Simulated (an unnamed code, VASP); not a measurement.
# PtSe2: VASP beside the unnamed code

Aim: how closely do two programs agree when they are given the same cell, functional and k mesh? The structure shown is the end of the unnamed-code relaxation below.

Program: the unnamed code. Level of theory: plane waves, with VASP 6.6.1 beside it; r2SCAN with D3(BJ). Results are calculated unless marked as measured.

**1. The structure**

Symmetry: P-3m1, No. 164, trigonal system. Conventional cell: a = 3.705 Å, b = 3.705 Å, c = 5.319 Å, α = 90.00°, β = 90.00°, γ = 120.00°. Nearest to Se lie 3 Pt at 2.51 Å. Nearest to Pt lie 6 Se at 2.51 Å. Farther neighbours and most contacts between anions are not listed.

**2. The unnamed code: relaxation, r2SCAN with D3(BJ)**

The unnamed code runs on its default PAW (the set named soft_2) files.

This run makes the geometry at which the two programs are then compared.

input.yaml

```yaml
crystal:
  lattice:
    - [3.705, 0.0, 0.0]
    - [-1.8525, 3.208624121, 0.0]
    - [0.0, 0.0, 5.08]
  atoms:
    - { symbol: Se, position: [0.3333333333, 0.6666666667, 0.0] }
    - { symbol: Pt, position: [0.0, 0.0, 0.2559055118] }
    - { symbol: Se, position: [0.6666666667, 0.3333333333, 0.5118110236] }
kpoints:
  mp_grid: { grid: [8, 8, 6] }
scf:
  occupations: { method: fixed }
  max_iter: 120
hamiltonian:
  xc: r2scan
  dispersion: d3bj
output: {}
relax:
  f_tol: 0.01
  max_steps: 40
  cell: { fix: [a, b, angles] }
```

Command:

```bash
$ dft run input.yaml --threads 4 --pin off --max-ram 10240MiB --backend cpu --events-out ev --progress --plain --runs-dir out
```

Numbers of over 12 decimals in the logs are rounded to 6 here.

What it wrote:

```text
Warning: the engine holds no damping parameters fitted to this dispersion correction and functional, so the run takes those fitted to r2scan beside the three-body term, which d3bj leaves out (hamiltonian.dispersion, under Limitations)
Engine: dft, x86_64-unknown-linux-gnu
Pseudopotentials: kind: paw
Pseudopotential: Se, paw, valence charge 16, recommended cutoff 500 eV (meta_gga), Se.paw
Pseudopotential: Pt, paw, valence charge 18, recommended cutoff 500 eV (meta_gga), Pt.paw
Functional definition: r2SCAN
  parameter k0 = 0.174
  parameter k1 = 0.065
  parameter a1 = 4.9479
  exchange = r2scan_x(k0 = k0, k1 = k1, a1 = a1)
  correlation = r2scan_c
Crystal: 3 atoms, lattice volume = 60.391 Å³
Basis set: ecut = 500 eV, 1519 PW (Γ), exchange–correlation on 120×120×160 points (64 copies of the dense FFT grid, shifted against one another)
Bands: 30, of which v1, the nominal top of the filled ones, is band 25 counted from 1 (24 counted from 0)
Symmetry: 12 space group operations
Space group: P-3m1 (ITA 164), of the structure as read, at distance tolerance 3.9e-5 Å
k-points: 50 of 384
Non-local potential: Se, projectors of the file, l = 0: 2, l = 1: 2, l = 2: 3, l = 3: 1
Non-local potential: Pt, projectors of the file, l = 0: 3, l = 1: 2, l = 2: 2, l = 3: 1
PAW form: soft (Blöchl's): semilocal exchange-correlation on the pseudo side does not see the compensation charge
PAW frozen core: Se, regenerated for the run's functional (the file was generated under x = pbe(κ = 0.804, μ = 0.219515), c = pbe(β = 0.066725))
PAW frozen core: Pt, regenerated for the run's functional (the file was generated under x = pbe(κ = 0.804, μ = 0.219515), c = pbe(β = 0.066725))
PAW one-centre angular grid: Se, 590 points (default); XC on 160 Gauss nodes
PAW one-centre angular grid: Pt, 590 points (default); XC on 160 Gauss nodes
Initial density: superposition of atomic densities (neutral atoms: chi_scale 0, normalization atom), corrected by the library's trained network
Initial wavefunctions: pseudopotential atomic-orbital guess
Functional: x = r2scan, c = r2scan; τ floored in thin density (d = 2e-4 eV/Å³)
SCF iter   1: F=—  HF=-23494.979828 eV  |F-HF|=—  |Δ(HF+E_count)|=         —  Δρ=6.76e-3  dr2=1.15e-2  dr2_τ=5.63e-2  ethr=1.77e-3  ⟨swp⟩=4.2  Hψ=4996  notcnv=0  defer=150
preconditioner: auto → Resta (q_TF=auto, 2.644 Å⁻¹)  ε∞=5.3  [insulator: Δε(μ)=0.096 eV  Ē_g=10.818 eV  n_scr=22 (ndim 8)  ℏωp=22.4 eV  f_vac=0.032  ε∞_Penn≈5.3]
SCF iter   2: F=—  HF=-23495.015078 eV  |F-HF|=—  |Δ(HF+E_count)|=   3.53e-2  Δρ=4.33e-3  dr2=5.08e-3  dr2_τ=3.32e-4  ethr=2.30e-5  ⟨swp⟩=2.0  Hψ=3086  notcnv=0  defer=150
SCF iter   3: F=—  HF=-23495.015979 eV  |F-HF|=—  |Δ(HF+E_count)|=   9.01e-4  Δρ=1.10e-3  dr2=6.15e-4  dr2_τ=5.19e-5  ethr=1.02e-5  ⟨swp⟩=2.1  Hψ=1722  notcnv=0  defer=150
SCF iter   4: F=—  HF=-23495.016060 eV  |F-HF|=—  |Δ(HF+E_count)|=   8.14e-5  Δρ=2.91e-4  dr2=5.31e-5  dr2_τ=1.11e-5  ethr=1.23e-6  ⟨swp⟩=2.0  Hψ=2100  notcnv=0  defer=150
SCF iter   5: F=—  HF=-23495.016073 eV  |F-HF|=—  |Δ(HF+E_count)|=   1.23e-5  Δρ=1.60e-4  dr2=1.62e-5  dr2_τ=2.02e-6  ethr=1.06e-7  ⟨swp⟩=2.0  Hψ=1994  notcnv=0  defer=55
SCF iter   6: F=—  HF=-23495.016072 eV  |F-HF|=—  |Δ(HF+E_count)|=   8.72e-7  Δρ=3.02e-5  dr2=6.09e-7  dr2_τ=4.93e-8  ethr=3.25e-8  ⟨swp⟩=3.0  Hψ=2540  notcnv=0  defer=59
SCF iter   7: F=-23495.016072 eV  HF=-23495.016072 eV  |F-HF|=5.49e-9  |Δ(HF+E_count)|=   3.16e-7  Δρ=8.22e-6  dr2=3.62e-8  dr2_τ=2.65e-9  ethr=2.00e-10  ⟨swp⟩=4.2  Hψ=5460  notcnv=0
SCF 1 converged in 7 iterations: F = -23495.016072 eV  dr2 = 3.62e-8
  greatest PAW one-centre occupation: 1.000 electrons in one spin orbital (limit 2), on the Pt atom at site 1 (counted from 0), in its partial waves of l = 0
relax step   1: F+E_penalty+E_count = -23495.01607206 eV  Δ(F+E_penalty+E_count) = +0.000e0 eV  max|allowed force component| = 6.181e-3 eV/Å  Δτ_max = 0.0000 Å  P = +2.373 GPa  Ω = 60.391 Å³  fix = [a, b, alpha, beta, gamma]  reactions: a +2.787, b +2.787 GPa  (7 SCF iters, dr2 threshold 1.00e-7 eV, accepted)
[...]
relax step   3: F+E_penalty+E_count = -23495.02725171 eV  Δ(F+E_penalty+E_count) = -6.465e-4 eV  max|allowed force component| = 8.642e-2 eV/Å  Δτ_max = 0.0037 Å  P = +0.374 GPa  Ω = 63.097 Å³  energy of the carried Pulay correction = -3.858e-4 eV  fix = [a, b, alpha, beta, gamma]  reactions: a +0.782, b +0.782 GPa  (5 SCF iters, dr2 threshold 3.00e-7 eV, accepted)
[...]
relax step   4: F+E_penalty+E_count = -23495.02785605 eV  Δ(F+E_penalty+E_count) = -6.043e-4 eV  max|allowed force component| = 2.702e-3 eV/Å  Δτ_max = 0.0086 Å  P = +0.718 GPa  Ω = 63.229 Å³  energy of the carried Pulay correction = -4.042e-4 eV  fix = [a, b, alpha, beta, gamma]  reactions: a +1.075, b +1.075 GPa  (5 SCF iters, dr2 threshold 3.00e-7 eV, accepted)
[...]
relax step   5: F+E_penalty+E_count = -23495.02835542 eV  Δ(F+E_penalty+E_count) = -4.994e-4 eV  max|allowed force component| = 2.731e-3 eV/Å  Δτ_max = 0.0000 Å  P = +0.722 GPa  Ω = 63.229 Å³  fix = [a, b, alpha, beta, gamma]  reactions: a +1.077, b +1.077 GPa  stress off target by 1.37e-2 GPa on what of the cell is left free  SCF on the basis re-selected at this cell (its energy is not comparable with the rows above)  (7 SCF iters)
basis re-selected at this cell: Δ(F+E_penalty+E_count) = -4.994e-4 eV, ΔP = +0.005 GPa vs the last step (what re-selecting the basis moved, of the pressure what is left beyond the Pulay correction that the steps carried, after the strain that the cell walked since its last selection, with what the two solves' SCF thresholds leave and, on support functions, any second-order correction that the steps lacked; it is no m [...]
SCF converged after 7 iterations
Free energy (F): -23495.028355 eV
Harris-Foulkes:  -23495.028355 eV  (|F-HF|=2.91e-11)
Internal energy: -23495.028355 eV  (E = F + TS)
E sigma→0 (E₀):  -23495.028355 eV
Fermi energy:    12.483782 eV
--- Per-component energies (eV) ---
  E_band       = -1038.255849
  E_kinetic    = 874.871551
  E_local      = -7054.633262  (includes V_loc(G=0)·N_el)
  E_nonlocal   = -987.944792
  E_hartree    = 3266.749978
  E_xc         = -447.075082
  E_vxc        = -549.765886  (∫ρ·V_xc dr)
  E_paw        = -13330.997565  (= ΣΔE_a)
  E_vpaw       = 113.685663  (= ΣTr[D̂ρ^β])
  E_aug_tail   = -0.000270  (compensation charges beyond the density's cutoff)
  E_vtau       = 32.031122  (kinetic-family band-sum trace: ∫τ·v_τ [+ j·A + Jᵃ·Aᵃ] dr)
  E_ewald      = -5811.593138
  E_disp       = -0.644741  (pairwise vdW)
  E_core_change = -3.761035  (= ΣΔE_core)
  E_smearing   = -0.000000  (= −TS)
  E_closure    = -0.000000  (closes the sum)
  Σ components = -23495.028355   (vs F -23495.028355, Δ=0.00e0)
--- Forces (eV/Å), atoms counted from 1 ---
  atom   1  Se    -0.00000000    -0.00000000     0.00273140
  atom   2  Pt     0.00000000     0.00000000     0.00000000
  atom   3  Se     0.00000000     0.00000000    -0.00273140
  max |Σ_I F_I| component: 3.47e-18 eV/Å
--- Stress (GPa, compression-positive) ---
        1.076860      -0.000000       0.000000
       -0.000000       1.076860       0.000000
        0.000000       0.000000       0.013717
  P = ⅓ Tr σ = 0.7225 GPa (7.225 kbar)
--- Band table (eV; the first three rows and the last of 50) ---
  k-point 0: bands = [... 21 lower, 9.5541, 11.2891, 11.2891, 12.4838, 14.0310, 14.0310, 16.7349, 17.0613, ... 1 higher]
  k-point 1: bands = [... 21 lower, 9.5431, 11.1990, 11.1990, 11.9389, 14.1907, 14.1907, 16.8922, 17.6210, ... 1 higher]
  k-point 2: bands = [... 21 lower, 9.4812, 10.9610, 11.0361, 11.0361, 14.5081, 14.5081, 17.3209, 18.5841, ... 1 higher]
  k-point 49: bands = [... 21 lower, 8.4791, 8.5691, 9.7914, 9.8617, 13.9800, 14.3703, 18.5680, 19.3833, ... 1 higher]
--- Relaxed structure (4 steps of the walk, 4 accepted, 1 SCFs on fresh bases) ---
  F+E_penalty+E_count = -23495.02835542 eV   max|allowed force component| = 2.731e-3 eV/Å   (the final SCF, on the basis selected at the relaxed cell)
  cell:  # Å, volume = 63.2289 Å³
    - [3.705000, 0, 0]
    - [-1.852500, 3.208624, 0]
    - [0, 0, 5.318739]
  atoms:
    - { symbol: Se, position: [0.333333, 0.666667, 0.00978562] }
    - { symbol: Pt, position: [0, 0, 0.2559055118] }
    - { symbol: Se, position: [0.666667, 0.333333, 0.502025] }
```

It took 10 s on 4 threads of AMD EPYC 7R43 (Zen 3), shared host; peak memory 0.65 GiB.

**3. VASP: single point, r2SCAN with D3(BJ)**

The same cell, functional and mesh now go to VASP, with its own data sets.

Lines of VASP's logs that name or quote its potential files are left out.

INCAR

```
SYSTEM = PtSe2
PREC = Accurate
ENCUT = 550
EDIFF = 1E-06
NELM = 120
ISMEAR = 0
SIGMA = 0.01
LREAL = .FALSE.
ALGO = Normal
METAGGA = R2SCAN
IVDW = 12
VDW_S6 = 1
VDW_S8 = 0.78981345
VDW_A1 = 0.49484001
VDW_A2 = 5.73083694
LASPH = .TRUE.
NBANDS = 17
LORBIT = 11
LWAVE = .FALSE.
LCHARG = .FALSE.
ISIF = 2
GGA_COMPAT = .FALSE.
LMIXTAU = .TRUE.
KPAR = 2
```

POSCAR

```
PtSe2
1.0
    3.7050000000      0.0000000000      0.0000000000
   -1.8525000000      3.2086241210      0.0000000000
    0.0000000000      0.0000000000      5.3187390019
Se Pt
2 1
Direct
    0.3333333333      0.6666666667      0.0097856217
    0.6666666667      0.3333333333      0.5020254019
    0.0000000000      0.0000000000      0.2559055118
```

KPOINTS

```
Automatic mesh
0
Gamma
8 8 6
0 0 0
```

PAW data sets: Se and Pt (PBE family, release 64).

Command:

```bash
$ mpirun -np 2 vasp_std
```

What it wrote:

```text
[banner, memory and clock lines left out]
running    2 mpi-ranks, on    1 nodes
 distrk:  each k-point on    1 cores,    2 groups
 distr:  one band on    1 cores,    1 groups

 POSCAR found type information on POSCAR SePt
 POSCAR found :  2 types and       3 ions
|                                                                             |
|               ----> ADVICE to this user running VASP <----                  |
|                                                                             |
|     You enforced a specific xc type in the INCAR file but a different       |
|     [... a line on the potential file left out ...]
|     I HOPE YOU KNOW WHAT YOU ARE DOING!                                     |
|                                                                             |

 LDA part: xc-table for (None), standard interpolation
 POSCAR, INCAR and KPOINTS ok, starting setup
 FFT: planning ... GRIDC
 FFT: planning ... GRID_SOFT
 FFT: planning ... GRID
 WAVECAR not read
 entering main loop
       N       E                     dE             d eps       ncg     rms          rms(c)
DAV:   1     0.448478555297E+02    0.44848E+02   -0.10896E+04  1700   0.124E+03
DAV:   2    -0.823522598818E+02   -0.12720E+03   -0.12360E+03  2136   0.223E+02
DAV:   3    -0.875354392081E+02   -0.51832E+01   -0.51524E+01  2066   0.470E+01
DAV:   4    -0.875735816451E+02   -0.38142E-01   -0.38130E-01  2125   0.433E+00
DAV:   5    -0.875740233701E+02   -0.44172E-03   -0.44170E-03  2133   0.444E-01    0.132E+01
DAV:   6    -0.826105202017E+02    0.49635E+01   -0.75841E+00  1806   0.268E+01    0.916E+00
DAV:   7    -0.813124009671E+02    0.12981E+01   -0.13946E+00  1715   0.122E+01    0.440E+00
DAV:   8    -0.813863533959E+02   -0.73952E-01   -0.26663E-01  1837   0.356E+00    0.108E+00
DAV:   9    -0.814613265890E+02   -0.74973E-01   -0.75258E-02  1759   0.248E+00    0.223E-01
DAV:  10    -0.814646680347E+02   -0.33414E-02   -0.10423E-02  1911   0.848E-01    0.146E-01
DAV:  11    -0.814660333535E+02   -0.13653E-02   -0.19026E-03  1954   0.364E-01    0.940E-02
DAV:  12    -0.814658672107E+02    0.16614E-03   -0.10589E-03  1738   0.317E-01    0.392E-02
DAV:  13    -0.814664669982E+02   -0.59979E-03   -0.27649E-04  1745   0.180E-01    0.105E-02
DAV:  14    -0.814664932370E+02   -0.26239E-04   -0.57025E-05  1903   0.535E-02    0.914E-03
DAV:  15    -0.814665184048E+02   -0.25168E-04   -0.11858E-05  1759   0.373E-02    0.262E-03
DAV:  16    -0.814665188854E+02   -0.48063E-06   -0.61543E-07  1179   0.734E-03
   1 F= -.82110914E+02 E0= -.82110886E+02  d E =-.558370E-04
```

From OUTCAR (step 3):

```text
ion  position               nearest neighbor table
   1  0.333  0.667  0.010-   3 2.51   3 2.51   3 2.51
   2  0.667  0.333  0.502-   3 2.51   3 2.51   3 2.51
   3  0.000  0.000  0.256-   2 2.51   1 2.51   2 2.51   1 2.51   2 2.51   1 2.51

  LATTYP: Found a hexagonal cell.
 ALAT       =     3.7050000000
 C/A-ratio  =     1.4355570855

 Subroutine GETGRP returns: Found 12 space group operations
 (whereof  6 operations were pure point group operations)

The static configuration has the point symmetry C_3v.
 The point group associated with its full space group is D_3d.

 Found     50 irreducible k-points:

   k-points           NKPTS =     50   k-points in BZ     NKDIM =     50   number of bands    NBANDS=     17

   dimension x,y,z NGX =    28 NGY =   28 NGZ =   42
   dimension x,y,z NGXF=    56 NGYF=   56 NGZF=   84

   ENCUT  =  550.0 eV  40.42 Ry    6.36 a.u.   7.08  7.08 10.17*2*pi/ulx,y,z

   NELECT =      22.0000    total number of electrons

 k-points in reciprocal lattice and weights: Automatic mesh
   0.00000000  0.00000000  0.00000000       0.003
   0.12500000 -0.00000000  0.00000000       0.016
   0.25000000 -0.00000000  0.00000000       0.016
   0.37500000 -0.00000000  0.00000000       0.016
   0.50000000 -0.00000000  0.00000000       0.008
   0.12500000  0.12500000  0.00000000       0.016
   0.25000000  0.12500000  0.00000000       0.031
   0.37500000  0.12500000  0.00000000       0.031
   0.25000000  0.25000000  0.00000000       0.016
[...]
0.25000000  0.25000000  0.50000000       0.016
   0.37500000  0.25000000  0.50000000       0.016

 average (electrostatic) potential at core
       1 -57.6500       2 -57.6500       3 -74.7167

 E-fermi :   5.9462

 k-point     1 :       0.0000    0.0000    0.0000
  band No.  band energies     occupation
    ...
      6       1.6742      2.00000
      7       1.6742      2.00000
      8       3.0455      2.00000
      9       4.7682      2.00000
     10       4.7682      2.00000
     11       5.9627      0.02013
     12       7.5043      0.00000
     13       7.5043      0.00000
     14      10.2079      0.00000
     15      10.5176      0.00000
    ...

 k-point     2 :       0.1250   -0.0000    0.0000
  band No.  band energies     occupation
    ...
      7       1.5574      2.00000
      8       2.7466      2.00000
      9       4.2451      2.00000
     10       4.6398      2.00000
     11       5.6196      2.00000
     12       7.1649      0.00000
     13       7.4859      0.00000
     14      11.1918      0.00000
     15      11.4098      0.00000
     16      13.2642      0.00000
    ...

 k-point     3 :       0.2500   -0.0000    0.0000
  band No.  band energies     occupation
    ...
      7       1.4175      2.00000
      8       2.2577      2.00000
      9       3.6579      2.00000
     10       4.1009      2.00000
     11       4.5027      2.00000
     12       7.1590      0.00000
     13       7.6624      0.00000
     14      11.0704      0.00000
     15      12.7677      0.00000
     16      14.0540      0.00000
    ...

 Edisp (eV)   -0.64440

  Total       0.47889     0.47889     0.00715     0.00000    -0.00000     0.00000
  in kB      12.13472    12.13472     0.18122     0.00000    -0.00000     0.00000
  external pressure =        8.15 kB  Pullay stress =        0.00 kB

  energy-cutoff  :      550.00
  volume of cell :       63.23
      direct lattice vectors                 reciprocal lattice vectors
     3.705000000  0.000000000  0.000000000     0.269905533  0.155830032  0.000000000
    -1.852500000  3.208624121  0.000000000     0.000000000  0.311660064  0.000000000
     0.000000000  0.000000000  5.318739002     0.000000000  0.000000000  0.188014490

 POSITION                                       TOTAL-FORCE (eV/Angst)
 -----------------------------------------------------------------------------------
     -0.00000      2.13908      0.05205         0.000000      0.000000     -0.019652
      1.85250      1.06954      2.67014        -0.000000     -0.000000      0.019652
      0.00000      0.00000      1.36109        -0.000000      0.000000      0.000000
 -----------------------------------------------------------------------------------
    total drift:                               -0.000000     -0.000000      0.000000

  FREE ENERGIE OF THE ION-ELECTRON SYSTEM (eV)
  ---------------------------------------------------
  free  energy   TOTEN  =       -82.1109143138 eV

  energy  without entropy=      -82.1108584769  energy(sigma->0) =      -82.11088640

 total charge
# of ion       s       p       d       tot
------------------------------------------
    1        1.482   2.289   0.064   3.834
    2        1.482   2.289   0.064   3.834
    3        0.675   0.707   7.993   9.375
--------------------------------------------------
tot          3.639   5.285   8.120  17.044

[... 3 further parts left out ...]
```

The run ends at a pressure of 0.82 GPa, with forces up to 0.020 eV/Å.

**4. Comparison**

Known differences besides the potentials themselves: VASP keeps PBE cores, the unnamed code makes them for the functional; fixed occupations in the unnamed code, narrow Gaussian smearing in VASP; the data sets hold 50 valence electrons in the unnamed code (on its default PAW (the set named soft_2) files) and 22 in VASP; the cutoff is 500 eV in the unnamed code and 550 eV in VASP; the unnamed code's pressure holds a Pulay correction, VASP's none. Total energies have different zeros and are not compared.

Compared:

```
      quantity  unnamed  VASP  difference
pressure (GPa)    0.72  0.82       -0.09
```

The largest component of a force difference here is 22 meV/Å.

**5. What came out**

* difference in pressure (single point, r2SCAN with D3(BJ)): -0.093 GPa
* r.m.s. force difference (single point, r2SCAN with D3(BJ)): 11 meV/Å

**Reading.** The r.m.s. force difference is 11 meV/Å (single point, r2SCAN with D3(BJ)), within the 12 meV/Å picked in this series as the mark of a large difference. The data sets hold unlike numbers of valence electrons (50 in the unnamed code and 22 in VASP), so part of the differences may come from the potentials. Such differences can come from data sets, numerical settings and the points named under the comparisons, not from the functional's error against experiment.

[Lines on the potential files, build, host, timing and source positions are cut from VASP's logs without a mark.]

[Logs are printed without paths, hosts, clocks, repeated set-up lines and the standing remarks that a program may print on its own settings, such as how far it seeks lower states.]

[Hosts, paths, dates, database ids (printed as entryN), source tags and the programs' standing remarks are cut or masked in the printed files.]

[VASP runs that did not converge can be left out without a line of their own.]
